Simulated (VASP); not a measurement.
Input for VASP

### KPOINTS
```
Automatic mesh
0
Monkhorst-Pack
7 6 3
0 0 0
```

**POSCAR**
```
LaSb
1
    0.0000000000     3.2811900000     3.2811900000
    3.2811900000     0.0000000000     3.2811900000
    3.2811900000     3.2811900000     0.0000000000
La Sb
1 1
Direct
  0.0000000000   0.0000000000   0.0000000000
  0.5000000000   0.5000000000   0.5000000000
```

**INCAR**
```
SYSTEM = LaSb
PREC = Accurate
ENCUT = 400
EDIFF = 1E-6
NELM = 100
ALGO = Normal
LREAL = .FALSE.
LASPH = .TRUE.
ISMEAR = 1
SIGMA = 0.1
GGA = PE
LMAXMIX = 6
LWAVE = .FALSE.
LCHARG = .FALSE.
ISIF = 2
```

POTCAR, in this order: La Sb (PBE.64 set). Program: vasp_std.

Output

File standard output:
```
 POSCAR found type information on POSCAR LaSb
 POSCAR found :  2 types and       2 ions
 Reading from existing POTCAR
 Reading from existing POTCAR
 LDA part: xc-table for (Slater+PW92), standard interpolation

 -----------------------------------------------------------------------------
|                                                                             |
|           W    W    AA    RRRRR   N    N  II  N    N   GGGG   !!!           |
|           W    W   A  A   R    R  NN   N  II  NN   N  G    G  !!!           |
|           W    W  A    A  R    R  N N  N  II  N N  N  G       !!!           |
|           W WW W  AAAAAA  RRRRR   N  N N  II  N  N N  G  GGG   !            |
|           WW  WW  A    A  R   R   N   NN  II  N   NN  G    G                |
|           W    W  A    A  R    R  N    N  II  N    N   GGGG   !!!           |
|                                                                             |
|     Your reciprocal lattice and k-lattice belong to different lattice       |
|     classes:                                                                |
|                                                                             |
|        The reciprocal lattice is body-centered cubic,                       |
|        whereas your k-lattice is triclinic.                                 |
|                                                                             |
|     Results are often still useful ...                                      |
|                                                                             |
 -----------------------------------------------------------------------------

 POSCAR, INCAR and KPOINTS ok, starting setup
 WAVECAR not read
 entering main loop
       N       E                     dE             d eps       ncg     rms          rms(c)
DAV:   1     0.133766368049E+03    0.13377E+03   -0.46635E+03  1520   0.124E+03
DAV:   2    -0.387263641338E+00   -0.13415E+03   -0.13144E+03  2208   0.227E+02
DAV:   3    -0.108453651566E+02   -0.10458E+02   -0.10324E+02  1984   0.975E+01
DAV:   4    -0.115688762352E+02   -0.72351E+00   -0.72104E+00  2892   0.221E+01
DAV:   5    -0.116006744974E+02   -0.31798E-01   -0.31765E-01  2192   0.447E+00    0.350E+00
DAV:   6    -0.115371117756E+02    0.63563E-01   -0.21896E-01  2380   0.301E+00    0.225E+00
DAV:   7    -0.115463396370E+02   -0.92279E-02   -0.99673E-02  2276   0.258E+00    0.792E-01
DAV:   8    -0.115527937239E+02   -0.64541E-02   -0.17951E-02  2880   0.131E+00    0.175E-01
DAV:   9    -0.115525946038E+02    0.19912E-03   -0.14437E-03  2368   0.441E-01    0.516E-02
DAV:  10    -0.115525968959E+02   -0.22921E-05   -0.93544E-05  2684   0.960E-02    0.218E-02
DAV:  11    -0.115525987690E+02   -0.18731E-05   -0.12366E-05  2336   0.303E-02    0.253E-03
DAV:  12    -0.115525988907E+02   -0.12170E-06   -0.53533E-07  1508   0.955E-03
   1 F= -.11552599E+02 E0= -.11552454E+02  d E =-.433302E-03
```

File OUTCAR:
```
------------------------ aborting loop because EDIFF is reached ----------------------------------------
  FORCE on cell =-STRESS in cart. coord.  units (eV):
  Direction    XX          YY          ZZ          XY          YZ          ZX
  --------------------------------------------------------------------------------------
  Total       -0.1371532     -0.1371532     -0.1371532      0.0000000      0.0000000     -0.0000000
  in kB       -3.1102293     -3.1102293     -3.1102293      0.0000000      0.0000000     -0.0000000
  external PRESSURE =      -3.1102293 kB  Pullay stress =       0.0000000 kB
  volume of cell :       70.65
      direct lattice vectors                 reciprocal lattice vectors
     0.000000000  3.281190000  3.281190000    -0.152383739  0.152383739  0.152383739
     3.281190000  0.000000000  3.281190000     0.152383739 -0.152383739  0.152383739
     3.281190000  3.281190000  0.000000000     0.152383739  0.152383739 -0.152383739
 POSITION                                       TOTAL-FORCE (eV/Angst)
 -----------------------------------------------------------------------------------
      0.00000      0.00000      0.00000         0.000000      0.000000      0.000000
      3.28119      3.28119      3.28119        -0.000000     -0.000000     -0.000000
 -----------------------------------------------------------------------------------
    total drift:                               -0.000000      0.000000      0.000000
  FREE ENERGIE OF THE ION-ELECTRON SYSTEM (eV)
  ---------------------------------------------------
  free  energy   TOTEN  =       -11.5525988907 eV

  energy  without entropy=      -11.5521655887  energy(sigma->0) =      -11.55245446
```
(Selected blocks of OUTCAR.)

Question: From input and log, find the fault in this run and mend it.

Answer: The cause: the mesh has unequal divisions along equivalent axes and breaks the lattice's symmetry. The run ends without an error. Against the sound run, the energy per atom (σ→0) goes up by 0.012 eV/atom; the pressure rises by 0.08 GPa. To mend it, correct KPOINTS.
File KPOINTS:
```
Automatic mesh
0
Gamma
7 7 7
0 0 0
```
The mended run (PBE GGA, plane waves, VASP's PBE PAW potentials (set 64)) converges, and its OSZICAR ends with
```
   1 F= -.11577028E+02 E0= -.11576799E+02  d E =-.685601E-03
```

The structure comes from a computed database's LaSb entry (Fm-3m); how it stands against other phases isn't given here. The cell was not relaxed at this level.
